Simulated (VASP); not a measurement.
# NiO with PBE + D3(BJ) + U: from relaxation to properties, part 6 of 10

What structure does NiO take at this level, and what are its properties? The start is a cell from a database of measured crystal structures.

VASP 6.6.1, plane waves and PAW; the level of theory is named at each step.

Still holding for the runs below: The magnetic order is the lowest of the few collinear ones that converged above; longer or canted patterns were not tried. The cell is doubled for it, so bands and modes from the zone boundary of the chemical cell fold onto Γ and the labels are those of the larger cell.

So far, gap on the k-mesh (eV): step 2 (magnetic order: ferromagnetic) 1.92; step 3 (magnetic order: antiferromagnetic, q = (0, 0, 1/2)) 3.16; step 4 (magnetic order: antiferromagnetic, q = (1/2, 1/2, 0)) 2.04; step 6 (full relaxation (PBE + D3(BJ) + U)) 3.17; step 7 (density, ELF and potential (PBE + D3(BJ) + U)) 3.17.

## (8) Band structure (PBE + D3(BJ) + U)

Level of this step: PBE with D3(BJ), DFT+U (Ni d 5 eV), spin-polarised from an antiferromagnetic start; plane waves and PAW (Ni, O) (VASP).

The mesh alone shows little of the dispersion and can miss band extrema, so KPOINTS_OPT adds a path through the symmetry points after the self-consistent cycle.

File INCAR:

```
SYSTEM = NiO
PREC = Accurate
ENCUT = 520
EDIFF = 1E-06
NELM = 100
ISMEAR = 0
SIGMA = 0.05
LREAL = .FALSE.
ALGO = Normal
GGA = PE
IVDW = 12
NBANDS = 32
ISPIN = 2
MAGMOM = 1.688 -1.688 0 0
LDAU = .TRUE.
LDAUTYPE = 2
LDAUL = 2 -1
LDAUU = 5 0
LDAUJ = 0 0
LDAUPRINT = 1
LASPH = .TRUE.
LMAXMIX = 4
LORBIT = 11
LWAVE = .FALSE.
LCHARG = .FALSE.
KPAR = 4
```

File POSCAR:

```
NiO
1.0
    0.0000000000      2.0829255300      2.0829255300
    2.0829255300      0.0000000000      2.0829255300
    4.1646130828      4.1646130828      0.0012379773
Ni O
2 2
Direct
    0.0000000000      0.0000000000      0.0000000000
    0.0000000000      0.0000000000      0.5000000000
    0.5000000000      0.5000000000      0.2500000000
    0.5000000000      0.5000000000      0.7500000000
```

File KPOINTS:

```
Automatic mesh
0
Gamma
9 9 9
0 0 0
```

File KPOINTS_OPT:

```
Line mode
16
Line-mode
Reciprocal
  0.00000000   0.00000000   0.00000000 GAMMA
  0.00000000   0.50000000   0.50000000 L

  0.00000000   0.50000000   0.50000000 L
 -0.37503717   0.31248141   0.12496283 B1

 -0.31248141   0.31248141   0.50000000 B
  0.00000000   0.00000000   0.50000000 Z

  0.00000000   0.00000000   0.50000000 Z
  0.00000000   0.00000000   0.00000000 GAMMA

  0.00000000   0.00000000   0.00000000 GAMMA
 -0.34375929   0.34375929   0.00000000 X

 -0.34375929   0.31248141   0.31248141 Q
 -0.50000000   0.00000000   0.00000000 F

 -0.50000000   0.00000000   0.00000000 F
 -0.46872212   0.00000000   0.18751859 P1

 -0.46872212   0.00000000   0.18751859 P1
  0.00000000   0.00000000   0.50000000 Z

  0.00000000   0.50000000   0.50000000 L
  0.00000000   0.46872212   0.81248141 P
```

PAW data sets: Ni and O (PBE family, release 64).

On the command line:

```
$ mpirun -np 4 vasp_std
```

Log:

```text
[... set-up lines as in an earlier step ...]
 entering main loop
       N       E                     dE             d eps       ncg     rms          rms(c)
DAV:   1     0.254444770739E+03    0.25444E+03   -0.14050E+04 11592   0.134E+03
DAV:   2     0.513245772384E+01   -0.24931E+03   -0.22097E+03 11144   0.314E+02
DAV:   3    -0.203287299091E+02   -0.25461E+02   -0.23889E+02 12464   0.104E+02
DAV:   4    -0.207933723207E+02   -0.46464E+00   -0.46333E+00 12640   0.143E+01
DAV:   5    -0.208015018166E+02   -0.81295E-02   -0.81287E-02 13456   0.182E+00    0.218E+01
DAV:   6    -0.197262344373E+02    0.10753E+01   -0.90239E+00 14608   0.771E+01    0.246E+01
DAV:   7    -0.205851502808E+02   -0.85892E+00   -0.28593E+00 12120   0.313E+01    0.121E+01
DAV:   8    -0.207537574642E+02   -0.16861E+00   -0.54074E-01 15480   0.101E+01    0.828E+00
DAV:   9    -0.208651270943E+02   -0.11137E+00   -0.83367E-02 13872   0.759E+00    0.175E+00
DAV:  10    -0.208709901189E+02   -0.58630E-02   -0.29197E-02 15624   0.267E+00    0.319E-01
DAV:  11    -0.208725374844E+02   -0.15474E-02   -0.12724E-02 12896   0.801E-01    0.116E-01
DAV:  12    -0.208727741388E+02   -0.23665E-03   -0.10318E-04 16312   0.109E-01    0.667E-02
DAV:  13    -0.208728644241E+02   -0.90285E-04   -0.71967E-05 15448   0.169E-01    0.284E-02
DAV:  14    -0.208728777449E+02   -0.13321E-04   -0.43602E-05 14296   0.776E-02    0.826E-03
DAV:  15    -0.208728791399E+02   -0.13949E-05   -0.37541E-06 12960   0.234E-02    0.554E-03
DAV:  16    -0.208728793839E+02   -0.24409E-06   -0.48737E-07  9232   0.133E-02
   1 F= -.21941583E+02 E0= -.21941583E+02  d E =-.145962E-21  mag=    -0.0000
 Start KPOINTS_OPT (optional k-point list driver)
k-point batch [1-85\144]
       N       E                     dE             ncg
DAV:   1     0.275404910826E+05   -0.43299E+05    11576
DAV:   2     0.664456249368E+04   -0.20896E+05    11208
DAV:   3     0.437617684240E+04   -0.22684E+04    12480
DAV:   4     0.433149769661E+04   -0.44679E+02    12344
DAV:   5     0.433067318461E+04   -0.82451E+00    13968
DAV:   6     0.433064323961E+04   -0.29945E-01    13912
DAV:   7     0.433064208344E+04   -0.11562E-02    14712
DAV:   8     0.433064205840E+04   -0.25041E-04     9240
DAV:   9     0.433064205738E+04   -0.10178E-05     8408
DAV:  10     0.433064205718E+04   -0.19985E-06     7800
k-point batch [86-144\144]
       N       E                     dE             ncg
DAV:   1     0.394998644771E+05   -0.53285E+05     8000
DAV:   2     0.249724700426E+05   -0.14527E+05     7792
DAV:   3     0.234092098311E+05   -0.15633E+04     8624
DAV:   4     0.233790412520E+05   -0.30169E+02     8936
DAV:   5     0.233784791711E+05   -0.56208E+00     9880
DAV:   6     0.233784603360E+05   -0.18835E-01    10088
DAV:   7     0.233784597441E+05   -0.59189E-03    10056
DAV:   8     0.233784597316E+05   -0.12491E-04     6600
DAV:   9     0.233784597310E+05   -0.59274E-06     6032
```

The job ended after 49 s (4 MPI ranks of Intel Xeon 6975P-C (Granite Rapids), shared host; peak memory 1.6 GiB; 3.1 min of CPU time).

OUTCAR, selected parts (step 8):

```text
   k-points           NKPTS =     85   k-points in BZ     NKDIM =     85   number of bands    NBANDS=     32

   NELECT =      32.0000    total number of electrons

atom =   1  type =  1  l = 2

 onsite density matrix

spin component  1

  0.9802 -0.0000 -0.0000 -0.0000 -0.0000
 -0.0000  0.9802 -0.0000  0.0000  0.0000
 -0.0000 -0.0000  1.0243 -0.0000 -0.0000
 -0.0000  0.0000 -0.0000  0.9802 -0.0000
 -0.0000  0.0000 -0.0000 -0.0000  1.0243

spin component  2

  0.9778 -0.0000  0.0003 -0.0000  0.0000
 -0.0000  0.9778  0.0002  0.0000 -0.0003
  0.0003  0.0002  0.1775  0.0002  0.0000
 -0.0000  0.0000  0.0002  0.9778  0.0003
  0.0000 -0.0003  0.0000  0.0003  0.1775

 occupancies and eigenvectors

  o =  0.1775  v =  0.0000  0.0000  0.0000  0.0000  0.0000 -0.0004 -0.0002  1.0000 -0.0002 -0.0000      0.0000  0.0000  0.0000  0.0000  0.0000  0.0000  0.0000  0.0000  0.0000  0.0000
  o =  0.1775  v =  0.0000  0.0000  0.0000  0.0000  0.0000  0.0000 -0.0003 -0.0000  0.0003 -1.0000      0.0000  0.0000  0.0000  0.0000  0.0000  0.0000  0.0000  0.0000  0.0000  0.0000
  o =  0.9778  v =  0.0000  0.0000  0.0000  0.0000  0.0000  0.0000  0.7071  0.0000 -0.7071 -0.0005      0.0000  0.0000  0.0000  0.0000  0.0000  0.0000  0.0000  0.0000  0.0000  0.0000
  o =  0.9778  v =  0.0000  0.0000  0.0000  0.0000  0.0000  0.8165  0.4082  0.0005  0.4082  0.0000      0.0000  0.0000  0.0000  0.0000  0.0000  0.0000  0.0000  0.0000  0.0000  0.0000
  o =  0.9778  v =  0.0000  0.0000  0.0000  0.0000  0.0000 -0.5774  0.5774 -0.0000  0.5774  0.0000      0.0000  0.0000  0.0000  0.0000  0.0000  0.0000  0.0000  0.0000  0.0000  0.0000
  o =  0.9802  v =  0.0000 -0.7071  0.0000  0.7071  0.0002  0.0000  0.0000  0.0000  0.0000  0.0000      0.0000  0.0000  0.0000  0.0000  0.0000  0.0000  0.0000  0.0000  0.0000  0.0000
  o =  0.9802  v =  0.8165  0.4082  0.0002  0.4082 -0.0000  0.0000  0.0000  0.0000  0.0000  0.0000      0.0000  0.0000  0.0000  0.0000  0.0000  0.0000  0.0000  0.0000  0.0000  0.0000
  o =  0.9802  v = -0.5774  0.5773 -0.0000  0.5773 -0.0000  0.0000  0.0000  0.0000  0.0000  0.0000      0.0000  0.0000  0.0000  0.0000  0.0000  0.0000  0.0000  0.0000  0.0000  0.0000
  o =  1.0243  v =  0.0001  0.0001 -1.0000  0.0001 -0.0000  0.0000  0.0000  0.0000  0.0000  0.0000      0.0000  0.0000  0.0000  0.0000  0.0000  0.0000  0.0000  0.0000  0.0000  0.0000
  o =  1.0243  v =  0.0000  0.0001 -0.0000 -0.0001  1.0000  0.0000  0.0000  0.0000  0.0000  0.0000      0.0000  0.0000  0.0000  0.0000  0.0000  0.0000  0.0000  0.0000  0.0000  0.0000

atom =   2  type =  1  l = 2

 onsite density matrix

spin component  1

spin component  2

 occupancies and eigenvectors

  o =  0.1775  v = -0.0004 -0.0002  1.0000 -0.0002 -0.0000  0.0000  0.0000  0.0000  0.0000  0.0000      0.0000  0.0000  0.0000  0.0000  0.0000  0.0000  0.0000  0.0000  0.0000  0.0000
  o =  0.1775  v = -0.0000  0.0003  0.0000 -0.0003  1.0000  0.0000  0.0000  0.0000  0.0000  0.0000      0.0000  0.0000  0.0000  0.0000  0.0000  0.0000  0.0000  0.0000  0.0000  0.0000
  o =  0.9778  v =  0.0000 -0.7071  0.0000  0.7071  0.0005  0.0000  0.0000  0.0000  0.0000  0.0000      0.0000  0.0000  0.0000  0.0000  0.0000  0.0000  0.0000  0.0000  0.0000  0.0000
  o =  0.9778  v =  0.8165  0.4083  0.0005  0.4082 -0.0000  0.0000  0.0000  0.0000  0.0000  0.0000      0.0000  0.0000  0.0000  0.0000  0.0000  0.0000  0.0000  0.0000  0.0000  0.0000
  o =  0.9778  v = -0.5774  0.5774 -0.0000  0.5774 -0.0000  0.0000  0.0000  0.0000  0.0000  0.0000      0.0000  0.0000  0.0000  0.0000  0.0000  0.0000  0.0000  0.0000  0.0000  0.0000
  o =  0.9802  v =  0.0000  0.0000  0.0000  0.0000  0.0000  0.0000  0.7071  0.0000 -0.7071 -0.0002      0.0000  0.0000  0.0000  0.0000  0.0000  0.0000  0.0000  0.0000  0.0000  0.0000
  o =  0.9802  v =  0.0000  0.0000  0.0000  0.0000  0.0000  0.8165  0.4082  0.0002  0.4083  0.0000      0.0000  0.0000  0.0000  0.0000  0.0000  0.0000  0.0000  0.0000  0.0000  0.0000
  o =  0.9802  v =  0.0000  0.0000  0.0000  0.0000  0.0000  0.5774 -0.5773  0.0000 -0.5773 -0.0000      0.0000  0.0000  0.0000  0.0000  0.0000  0.0000  0.0000  0.0000  0.0000  0.0000
  o =  1.0243  v =  0.0000  0.0000  0.0000  0.0000  0.0000  0.0001  0.0001 -1.0000  0.0001 -0.0000      0.0000  0.0000  0.0000  0.0000  0.0000  0.0000  0.0000  0.0000  0.0000  0.0000
  o =  1.0243  v =  0.0000  0.0000  0.0000  0.0000  0.0000  0.0000  0.0001 -0.0000 -0.0001  1.0000      0.0000  0.0000  0.0000  0.0000  0.0000  0.0000  0.0000  0.0000  0.0000  0.0000

 E-fermi :   6.8157

 spin component 1
 k-point     1 :       0.0000    0.0000    0.0000
  band No.  band energies     occupation
    ...
     12       5.5087      1.00000
     13       5.5088      1.00000
     14       5.5165      1.00000
     15       5.6953      1.00000
     16       5.6954      1.00000
     17       9.8587      0.00000
     18      10.4342      0.00000
     19      10.4348      0.00000
     20      13.7690      0.00000
     21      18.3648      0.00000
    ...

 k-point     2 :       0.1111    0.0000   -0.0000
  band No.  band energies     occupation
    ...
     12       4.9928      1.00000
     13       5.0470      1.00000
     14       5.1101      1.00000
     15       6.0396      1.00000
     16       6.1427      1.00000
     17      10.2660      0.00000
     18      10.3393      0.00000
     19      10.7181      0.00000
     20      14.5043      0.00000
     21      18.1936      0.00000
    ...

 Edisp (eV)   -1.06870

  Total       0.00387     0.00387     0.00387    -0.01605     0.01605     0.01605
  in kB       0.17167     0.17167     0.17167    -0.71162     0.71162     0.71162
  external pressure =        0.17 kB  Pullay stress =        0.00 kB

 POSITION                                       TOTAL-FORCE (eV/Angst)
 -----------------------------------------------------------------------------------
      0.00000      0.00000      0.00000         0.000000      0.000000     -0.000000
      2.08231      2.08231      0.00062         0.000000      0.000000      0.000000
      2.08262      2.08262      2.08324        -0.000000     -0.000000      0.000000
      4.16492      4.16492      2.08385         0.000000     -0.000000     -0.000000
 -----------------------------------------------------------------------------------
    total drift:                                0.000000     -0.000000     -0.000000

  FREE ENERGIE OF THE ION-ELECTRON SYSTEM (eV)
  ---------------------------------------------------
  free  energy   TOTEN  =       -21.9415826009 eV

  energy  without entropy=      -21.9415826009  energy(sigma->0) =      -21.94158260

 magnetization (x)
# of ion       s       p       d       tot
------------------------------------------
    1       -0.004  -0.008   1.699   1.688
    2        0.004   0.008  -1.699  -1.688
    3        0.000   0.000   0.000   0.000
    4        0.000   0.000   0.000   0.000
--------------------------------------------------
tot          0.000   0.000   0.000   0.000

[... 9 parts as in an earlier step ...]

[... 7 further parts left out ...]
```

Within 0.02 Å the cell has space group Fm-3m; at a tight tolerance the distortion that goes with the magnetic order makes it R-3m.

Numbers from this step:

* bands: 32
* Fermi energy: 6.816 eV
* pressure: 0.01717 GPa
* least gap on mesh and path: 3.153 eV
* least direct gap on mesh and path: 3.590 eV
* valence top at k: 0, 0, 0.5

Both spin channels agree. Electronic bands along the path, in eV, zero at the valence-band top; v1 is the highest filled band, c1 the lowest empty one:

```tsv
point	v4	v3	v2	v1	c1	c2	c3	c4
Γ	-1.00	-0.99	-0.81	-0.81	3.35	3.92	3.93	7.26
0.47 of the way	-1.64	-1.23	-0.69	-0.46	3.46	3.84	6.13	9.65
L	-1.58	-1.47	-1.10	-0.56	3.79	3.82	9.13	9.39
0.47 of the way	-1.59	-1.42	-1.13	-1.08	3.68	3.93	9.97	10.11
B1	-1.73	-1.60	-1.00	-0.80	3.81	3.89	10.04	10.22
jump to B	-1.73	-1.60	-1.00	-0.80	3.81	3.89	10.04	10.22
0.47 of the way	-1.74	-1.34	-0.84	-0.51	3.48	3.77	8.30	8.37
Z	-1.50	-1.50	0.00	0.00	3.73	3.73	6.04	6.16
0.53 of the way	-1.34	-1.34	-0.33	-0.33	3.84	3.84	4.28	7.14
Γ	-1.00	-0.99	-0.81	-0.81	3.35	3.92	3.93	7.26
0.53 of the way	-1.85	-1.26	-0.89	-0.58	3.48	4.03	7.20	10.62
X	-1.72	-1.57	-1.04	-0.85	3.81	3.89	10.18	10.36
jump to Q	-1.72	-1.57	-1.04	-0.85	3.81	3.89	10.18	10.36
0.47 of the way	-1.93	-1.57	-0.72	-0.64	3.81	4.13	8.44	8.71
F	-2.17	-1.51	-0.70	-0.53	4.08	4.25	7.26	7.88
0.53 of the way	-2.01	-1.50	-0.71	-0.57	4.07	4.18	7.43	7.95
P1	-1.82	-1.49	-0.73	-0.66	4.03	4.04	7.82	8.13
0.47 of the way	-1.42	-1.15	-0.85	-0.65	3.30	3.97	7.77	8.03
Z	-1.50	-1.50	0.00	0.00	3.73	3.73	6.04	6.16
jump to L	-1.58	-1.47	-1.10	-0.56	3.79	3.82	9.13	9.39
0.53 of the way	-1.64	-1.48	-0.91	-0.65	3.88	3.89	8.62	8.78
P	-1.82	-1.49	-0.73	-0.66	4.03	4.04	7.82	8.13
```

Of the projections kept (Ni, O), the largest for each band there; the rest of the weight can lie on other orbitals:

```tsv
point	v4	v3	v2	v1	c1	c2	c3	c4
Γ	O 0.95	O 0.95	Ni 0.57	Ni 0.57	Ni 0.60	Ni 0.81	Ni 0.81	Ni 0.75
L	Ni 0.77	Ni 0.86	Ni 0.51	O 0.62	Ni 0.89	Ni 0.91	Ni 0.65	Ni 0.65
B1	Ni 0.84	Ni 0.81	Ni 0.57	O 0.52	Ni 0.91	Ni 0.89	Ni 0.78	Ni 0.77
B	Ni 0.84	Ni 0.81	Ni 0.57	O 0.52	Ni 0.91	Ni 0.89	Ni 0.78	Ni 0.77
Z	Ni 0.51	Ni 0.51	O 0.72	O 0.72	Ni 0.83	Ni 0.83	O 0.51	O 0.51
Γ	O 0.95	O 0.95	Ni 0.57	Ni 0.57	Ni 0.60	Ni 0.81	Ni 0.81	Ni 0.75
```

The path finds the gap of the mesh within 0.02 eV, so the mesh comes close to both band edges.

[end of part 6 of 10]

[Lines on the potential files, build, host, timing and source positions are cut from VASP's logs without a mark.]

[Logs are printed without paths, hosts, clocks, repeated set-up lines and the standing remarks that a program may print on its own settings, such as how far it seeks lower states.]

[Hosts, paths, dates, database ids (printed as entryN), source tags and the programs' standing remarks are cut or masked in the printed files.]

[A measured line is paired with the nearest computed mode of its activity, which favours agreement.]

[In band tables of VASP the shares of atoms and orbitals are scaled to a sum of 1 inside the atoms' spheres.]
